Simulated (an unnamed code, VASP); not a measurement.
# SrHfO3 in two plane-wave programs

Aim: how closely do two programs agree when they are given the same cell, functional and k mesh? The cell is generated by rule, not measured, and may not be a known phase. The cell is taken from a series of runs on this material, whose earlier steps may have relaxed, scaled, displaced or heated it; both programs get it as it stands.

Calculated with the unnamed code; plane waves, with VASP 6.6.1 beside it; PBEsol.

The structure was built from a prototype and need not be the compound's stable phase.

## (1) The starting structure

The structure is orthorhombic, space group Imma (No. 74). Conventional cell: a = 5.769 Å, b = 8.100 Å, c = 5.786 Å, α = 90.00°, β = 90.00°, γ = 90.00°. Nearest to Sr lie 11 O at 2.49 to 3.17 Å. Hf has 6 O at 2.07 to 2.08 Å nearest. O has 2 Hf at 2.08 Å and 3 Sr at 2.49 to 2.93 Å nearest. O has 2 Hf at 2.07 Å and 4 Sr at 2.60 to 3.17 Å nearest. Farther neighbours and most contacts between anions are not listed.

## (2) the unnamed code: relaxation of cell and atoms, PBEsol

The unnamed code runs on its PAW soft_1 files.

The relaxed volume is the usual yardstick between codes: in a stiff, nearly cubic crystal its relative difference is about their pressure difference at one cell divided by the bulk modulus.

The input, input.yaml:

```yaml
crystal:
  lattice:
    - [-2.8842504546, 4.0498658935, 2.8930430454]
    - [2.8842504546, -4.0498658935, 2.8930430454]
    - [2.8842504546, 4.0498658935, -2.8930430454]
  atoms:
    - { symbol: Sr, position: [0.7396517962, 0.9896517962, 0.75] }
    - { symbol: Sr, position: [0.2603482038, 0.0103482038, 0.25] }
    - { symbol: Hf, position: [0.5, 0.5, 0.0] }
    - { symbol: Hf, position: [0.0, 0.5, 0.5] }
    - { symbol: O, position: [0.8308599861, 0.5808599861, 0.25] }
    - { symbol: O, position: [0.1691400139, 0.4191400139, 0.75] }
    - { symbol: O, position: [0.7057006066, 0.0, 0.2057006066] }
    - { symbol: O, position: [0.2942993934, 0.0, 0.7942993934] }
    - { symbol: O, position: [0.2942993934, 0.5, 0.2942993934] }
    - { symbol: O, position: [0.7057006066, 0.5, 0.7057006066] }
kpoints:
  mp_grid: { grid: [6, 6, 6] }
hamiltonian:
  xc: pbesol
  pseudopotentials: { kind: paw, paw: { folder: soft_1 }, xc_functional: pbe }
scf:
  occupations: { method: fixed }
output:
  forces: true
  stress: true
  eigenvalues: true
relax:
  adjacent_minimum: "off"
  f_tol: 0.001
  max_steps: 60
  cell: { stress_tol: 0.01 }
```

Started as:

```sh
$ dft run input.yaml --threads 4 --pin off --max-ram 16384MiB --backend cpu --events-out ev --progress --plain --runs-dir out
```

Numbers of over 12 decimals in the logs are rounded to 6 here.

Output:

```text
Engine: dft, aarch64-unknown-linux-gnu
Pseudopotentials: kind: paw
Pseudopotential: Sr, paw, valence charge 10, recommended cutoff 420 eV (normal), soft_1/Sr.paw
Pseudopotential: Hf, paw, valence charge 26, recommended cutoff 420 eV (normal), soft_1/Hf.paw
Pseudopotential: O, paw, valence charge 6, recommended cutoff 420 eV (normal), soft_1/O.paw
Functional definition: PBEsol
  exchange = pbesol_x
  correlation = pbesol_c
Crystal: 10 atoms, lattice volume = 135.173 Å³
Basis set: ecut = 420 eV, 2669 PW (Γ), exchange–correlation on 80×80×80 points (8 copies of the dense FFT grid, shifted against one another)
Bands: 65, of which v1, the nominal top of the filled ones, is band 54 counted from 1 (53 counted from 0)
Symmetry: 8 space group operations
Space group: Imma (ITA 74), of the structure as read, at distance tolerance 5.1e-5 Å
k-points: 46 of 216
Non-local potential: Sr, projectors of the file, l = 0: 3, l = 1: 2, l = 2: 2
Non-local potential: Hf, projectors of the file, l = 0: 3, l = 1: 2, l = 2: 2, l = 3: 3
Non-local potential: O, projectors of the file, l = 0: 2, l = 1: 2, l = 2: 1
PAW form: soft (Blöchl's): semilocal exchange-correlation on the pseudo side does not see the compensation charge
PAW frozen core: Sr, regenerated for the run's functional, and the local potential with it (the file was generated under x = pbe(κ = 0.804, μ = 0.219515), c = pbe(β = 0.066725))
PAW frozen core: Hf, regenerated for the run's functional, and the local potential with it (the file was generated under x = pbe(κ = 0.804, μ = 0.219515), c = pbe(β = 0.066725))
PAW frozen core: O, regenerated for the run's functional, and the local potential with it (the file was generated under x = pbe(κ = 0.804, μ = 0.219515), c = pbe(β = 0.066725))
PAW one-centre angular grid: Sr, 110 points (default); XC on 64 Gauss nodes
PAW one-centre angular grid: Hf, 590 points (default); XC on 64 Gauss nodes
PAW one-centre angular grid: O, 110 points (default); XC on 64 Gauss nodes
Initial density: superposition of atomic densities (chi_scale 0.1, normalization cell, long waves kept (reshape's long-wave potential 0.00 eV rms))
Initial wavefunctions: pseudopotential atomic-orbital guess
Functional: x = pbesol(κ = 0.804, μ = 0.123457), c = pbesol(β = 0.046)
SCF iter   1: F=—  HF=-41568.340698 eV  |F-HF|=—  |Δ(HF+E_count)|=         —  Δρ=9.14e-2  dr2=9.00e0  ethr=3.10e-3  ⟨swp⟩=5.2  Hψ=10307  notcnv=0  defer=339
preconditioner: auto → Resta (q_TF=auto, 2.628 Å⁻¹)  ε∞=4.2  [insulator: Δε(μ)=2.719 eV  Ē_g=17.962 eV  n_scr=50 (ndim 8)  ℏωp=31.9 eV  f_vac=0.000  ε∞_Penn≈4.2]
SCF iter   2: F=—  HF=-41566.342784 eV  |F-HF|=—  |Δ(HF+E_count)|=    2.00e0  Δρ=3.44e-2  dr2=1.45e0  ethr=3.10e-3  ⟨swp⟩=3.1  Hψ=6427  notcnv=0  defer=350
SCF iter   3: F=—  HF=-41566.026461 eV  |F-HF|=—  |Δ(HF+E_count)|=   3.16e-1  Δρ=1.90e-2  dr2=4.26e-1  ethr=1.35e-3  ⟨swp⟩=2.0  Hψ=4669  notcnv=0  defer=389
SCF iter   4: F=—  HF=-41565.974925 eV  |F-HF|=—  |Δ(HF+E_count)|=   5.15e-2  Δρ=6.22e-3  dr2=3.07e-2  ethr=3.95e-4  ⟨swp⟩=2.7  Hψ=5418  notcnv=0  defer=405
SCF iter   5: F=—  HF=-41565.986728 eV  |F-HF|=—  |Δ(HF+E_count)|=   1.18e-2  Δρ=2.37e-3  dr2=7.05e-3  ethr=2.85e-5  ⟨swp⟩=2.8  Hψ=4406  notcnv=0  defer=413
SCF iter   6: F=—  HF=-41565.985652 eV  |F-HF|=—  |Δ(HF+E_count)|=   1.08e-3  Δρ=4.00e-4  dr2=2.04e-4  ethr=6.53e-6  ⟨swp⟩=2.0  Hψ=5350  notcnv=0  defer=413
SCF iter   7: F=—  HF=-41565.985993 eV  |F-HF|=—  |Δ(HF+E_count)|=   3.41e-4  Δρ=1.70e-4  dr2=4.13e-5  ethr=1.89e-7  ⟨swp⟩=2.0  Hψ=5273  notcnv=0  defer=403
SCF iter   8: F=—  HF=-41565.986013 eV  |F-HF|=—  |Δ(HF+E_count)|=   2.04e-5  Δρ=8.66e-5  dr2=8.99e-6  ethr=3.83e-8  ⟨swp⟩=2.0  Hψ=5451  notcnv=0  defer=366
SCF iter   9: F=—  HF=-41565.986013 eV  |F-HF|=—  |Δ(HF+E_count)|=   3.13e-7  Δρ=6.58e-5  dr2=4.71e-6  ethr=8.32e-9  ⟨swp⟩=2.0  Hψ=4779  notcnv=0  defer=366
SCF iter  10: F=-41565.986012 eV  HF=-41565.986012 eV  |F-HF|=3.41e-9  |Δ(HF+E_count)|=   8.53e-7  Δρ=8.92e-6  dr2=9.76e-8  ethr=9.26e-11  ⟨swp⟩=16.1  Hψ=21468  notcnv=0
SCF 1 converged in 10 iterations: F = -41565.986012 eV  dr2 = 9.76e-8
  greatest PAW one-centre occupation: 0.999 electrons in one spin orbital (limit 2), on the Hf atom at site 3 (counted from 0), in its partial waves of l = 0
relax step   1: F+E_penalty+E_count = -41565.98601240 eV  Δ(F+E_penalty+E_count) = +0.000e0 eV  max|allowed force component| = 6.680e-5 eV/Å  Δτ_max = 0.0000 Å  P = -0.000 GPa  Ω = 135.173 Å³  (10 SCF iters, dr2 threshold 1.00e-7 eV, accepted)
Initial density: handed on by an earlier stage of this run
Initial wavefunctions: pseudopotential atomic-orbital guess (no wavefunctions were taken with the density)
iter 1 solved again at ethr=1.04e-6 eV; its pass at ethr=3.10e-3 eV (dr2=1.13e-3 eV) is discarded
SCF iter   1: F=—  HF=-41565.986010 eV  |F-HF|=—  |Δ(HF+E_count)|=         —  Δρ=8.78e-6  dr2=8.59e-8  ethr=1.04e-6  ⟨swp⟩=4.0  Hψ=18748  notcnv=0  defer=413
eigensolver tolerance schedule: the retry pair's looser diagonalisation over-reported the residual by 13109.65 of it (diagonalisation noise at an unbounded share of the residual, at the tolerance the schedule requests for it); recorded, not acted on — ethr = c·dr2/N_el stays at c = 1.0e-1
preconditioner: auto → Resta (q_TF=auto, 2.628 Å⁻¹)  ε∞=4.3  [insulator: Δε(μ)=4.002 eV  Ē_g=17.906 eV  n_scr=50 (ndim 8)  ℏωp=32.6 eV  f_vac=0.007  ε∞_Penn≈4.3]
SCF iter   2: F=—  HF=-41565.986012 eV  |F-HF|=—  |Δ(HF+E_count)|=   2.10e-6  Δρ=5.73e-6  dr2=5.00e-8  ethr=7.96e-11  ⟨swp⟩=4.0  Hψ=8187  notcnv=0  defer=407
SCF iter   3: F=—  HF=-41565.986012 eV  |F-HF|=—  |Δ(HF+E_count)|=   6.64e-9  Δρ=3.24e-6  dr2=1.61e-8  ethr=4.63e-11  ⟨swp⟩=2.0  Hψ=4771  notcnv=0  defer=407
SCF iter   4: F=—  HF=-41565.986012 eV  |F-HF|=—  |Δ(HF+E_count)|=   2.36e-9  Δρ=1.16e-6  dr2=2.10e-9  ethr=1.49e-11  ⟨swp⟩=2.0  Hψ=4775  notcnv=0  defer=407
SCF iter   5: F=—  HF=-41565.986012 eV  |F-HF|=—  |Δ(HF+E_count)|=  4.22e-10  Δρ=4.84e-7  dr2=2.77e-10  ethr=1.94e-12  ⟨swp⟩=2.0  Hψ=4788  notcnv=0  defer=407
SCF iter   6: F=—  HF=-41565.986012 eV  |F-HF|=—  |Δ(HF+E_count)|=  5.09e-11  Δρ=3.67e-7  dr2=1.41e-10  ethr=1.00e-12  ⟨swp⟩=3.0  Hψ=4812  notcnv=0  defer=407
SCF iter   7: F=—  HF=-41565.986012 eV  |F-HF|=—  |Δ(HF+E_count)|=  3.64e-11  Δρ=7.65e-8  dr2=1.01e-11  ethr=1.00e-12  ⟨swp⟩=1.2  Hψ=2783  notcnv=0  defer=407
SCF iter   8: F=-41565.986012 eV  HF=-41565.986012 eV  |F-HF|=2.18e-11  |Δ(HF+E_count)|=  7.28e-12  Δρ=4.11e-8  dr2=2.00e-12  ethr=1.00e-12  ⟨swp⟩=18.2  Hψ=21622  notcnv=0
SCF 2 converged in 8 iterations: F = -41565.986012 eV  dr2 = 2.00e-12
relax step   2: F+E_penalty+E_count = -41565.98601242 eV  Δ(F+E_penalty+E_count) = -2.158e-8 eV  max|allowed force component| = 1.028e-4 eV/Å  Δτ_max = 0.0000 Å  P = +0.000 GPa  Ω = 135.173 Å³  stress off target by 1.64e-3 GPa  SCF on the basis re-selected at this cell (its energy is not comparable with the rows above)  (8 SCF iters)
basis re-selected at this cell: Δ(F+E_penalty+E_count) = -2.158e-8 eV, ΔP = +0.000 GPa vs the last step (what re-selecting the basis moved, of the pressure what is left beyond the Pulay correction that the steps carried, after the strain that the cell walked since its last selection, with what the two solves' SCF thresholds leave and, on support functions, any second-order correction that the steps lacked; it is no m [...]
SCF converged after 8 iterations
Free energy (F): -41565.986012 eV
Harris-Foulkes:  -41565.986012 eV  (|F-HF|=2.18e-11)
Internal energy: -41565.986012 eV  (E = F + TS)
E sigma→0 (E₀):  -41565.986012 eV
Fermi energy:    10.329221 eV
--- Per-component energies (eV) ---
  E_band       = -281.193392
  E_kinetic    = 2291.898179
  E_local      = -18610.275320  (includes V_loc(G=0)·N_el)
  E_nonlocal   = 927.882802
  E_hartree    = 8481.615912
  E_xc         = -1304.676267
  E_vxc        = -1369.412670  (∫ρ·V_xc dr)
  E_paw        = -21382.381236  (= ΣΔE_a)
  E_vpaw       = -484.522761  (= ΣTr[D̂ρ^β])
  E_aug_tail   = 0.004556  (compensation charges beyond the density's cutoff)
  E_ewald      = -11973.037175
  E_core_change = 2.982536  (= ΣΔE_core)
  E_smearing   = -0.000000  (= −TS)
  E_closure    = 0.000000  (closes the sum)
  Σ components = -41565.986012   (vs F -41565.986012, Δ=0.00e0)
--- Forces (eV/Å), atoms counted from 1 ---
  atom   1  Sr     0.00000000     0.00000000     0.00010283
  atom   2  Sr     0.00000000     0.00000000    -0.00010283
  atom   3  Hf     0.00000000     0.00000000     0.00000000
  atom   4  Hf     0.00000000     0.00000000     0.00000000
  atom   5  O      0.00000000     0.00000000     0.00003423
  atom   6  O      0.00000000     0.00000000    -0.00003423
  atom   7  O      0.00000000    -0.00008094     0.00000000
  atom   8  O      0.00000000     0.00008094     0.00000000
  atom   9  O      0.00000000     0.00008094    -0.00000000
  atom  10  O     -0.00000000    -0.00008094    -0.00000000
  max |Σ_I F_I| component: 1.31e-18 eV/Å
--- Stress (GPa, compression-positive) ---
        0.001636       0.000000       0.000000
        0.000000      -0.001022       0.000000
        0.000000       0.000000      -0.000221
  P = ⅓ Tr σ = 0.0001 GPa (0.001 kbar)
--- Band table (eV; the first three rows and the last of 46) ---
  k-point 0: bands = [... 50 lower, 10.1432, 10.1691, 10.2731, 10.3292, 14.3311, 14.5991, 14.7106, 15.4491, ... 7 higher]
  k-point 1: bands = [... 50 lower, 9.9905, 10.1057, 10.1494, 10.1551, 14.6508, 14.9022, 14.9530, 15.8797, ... 7 higher]
  k-point 2: bands = [... 50 lower, 9.8219, 9.9117, 9.9723, 10.0796, 15.3808, 15.5472, 15.5754, 16.6711, ... 7 higher]
  k-point 45: bands = [... 50 lower, 9.5870, 10.0070, 10.0912, 10.3151, 14.7720, 16.0344, 16.3699, 16.9428, ... 7 higher]
--- Relaxed structure (1 steps of the walk, 1 accepted, 1 SCFs on fresh bases) ---
  F+E_penalty+E_count = -41565.98601242 eV   max|allowed force component| = 1.028e-4 eV/Å   (the final SCF, on the basis selected at the relaxed cell)
  cell:  # Å, volume = 135.1725 Å³
    - [-2.8842504546, 4.0498658935, 2.8930430454]
    - [2.8842504546, -4.0498658935, 2.8930430454]
    - [2.8842504546, 4.0498658935, -2.8930430454]
  atoms:
    - { symbol: Sr, position: [0.7396517962, 0.9896517962, 0.75] }
    - { symbol: Sr, position: [0.2603482038, 0.010348, 0.25] }
    - { symbol: Hf, position: [0.5, 0.5, 0.0] }
    - { symbol: Hf, position: [0.0, 0.5, 0.5] }
    - { symbol: O, position: [0.8308599861, 0.5808599861, 0.250000] }
    - { symbol: O, position: [0.169140, 0.4191400139, 0.75] }
    - { symbol: O, position: [0.7057006066, 0.0, 0.205701] }
    - { symbol: O, position: [0.2942993934, 0.0, 0.7942993934] }
    - { symbol: O, position: [0.2942993934, 0.5, 0.2942993934] }
    - { symbol: O, position: [0.7057006066, 0.5, 0.7057006066] }
```

It took 20 s on 4 threads of Arm Neoverse V1, shared host; peak memory 0.7 GiB.

(Continued in part 2 of 2.)

[Lines on the potential files, build, host, timing and source positions are cut from VASP's logs without a mark.]

[Logs are printed without paths, hosts, clocks, repeated set-up lines and the standing remarks that a program may print on its own settings, such as how far it seeks lower states.]

[Hosts, paths, dates, database ids (printed as entryN), source tags and the programs' standing remarks are cut or masked in the printed files.]

[VASP runs that did not converge can be left out without a line of their own.]
